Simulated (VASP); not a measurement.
Consider the following.

```
HfC
1.0
    0.00000     2.32365     2.32365
    2.32365     0.00000     2.32365
    2.32365     2.32365     0.00000
Hf C
1 1
Direct
  0.00000   0.00000   0.00000
  0.50000   0.50000   0.50000
```

Level of theory: PBE GGA, VASP's PBE PAW potentials (set 64) (plane waves; VASP). Numerical set-up: 600 eV cut-off, 12×12×12 Γ-centred mesh, first-order Methfessel-Paxton smearing of 0.10 eV, potentials Hf_pv C.

Stress in GPa, positive for a compressed cell; the cube axes lie along x, y and z, and the ions stay on their sites.

```json
[
 {"strain": "none", "σxx": "-0.08", "σyy": "-0.08", "σzz": "-0.08"},
 {"strain": "εyy = -0.5 %, εzz = -0.5 %", "σxx": "0.98", "σyy": "3.09", "σzz": "3.09"},
 {"strain": "εxx = +2.0 %, εyy = +2.0 %, εzz = +2.0 %", "σxx": "-12.73", "σyy": "-12.73", "σzz": "-12.73"},
 {"strain": "εxx = -0.5 %, εzz = -0.5 %", "σxx": "3.09", "σyy": "0.98", "σzz": "3.09"}
]
```

Question: Fit C11 and C12 to these rows, and predict the stress for εyy = -2.0 %.

Answer: Least squares on Δσ_i = −C11 ε_i − C12 (ε_j + ε_k) over all components shown gives C11 = 494 GPa and C12 = 72 GPa, and so σxx, σyy, σzz = 1.36, 9.80, 1.36 GPa. The run gave 2.12, 11.26, 2.12 GPa; the difference is mostly non-linear. The 2 % expansion, where the crystal is softer, dominates the fit and pulls both constants down, so they are effective values and not the small-strain elastic constants; the 0.5 % rows alone give a higher C11 and a clearly higher C12.

Left out are shears, moved atoms, failed runs and, from the fit, strains over 2.5 %.

The compound is HfC in the rock salt structure.
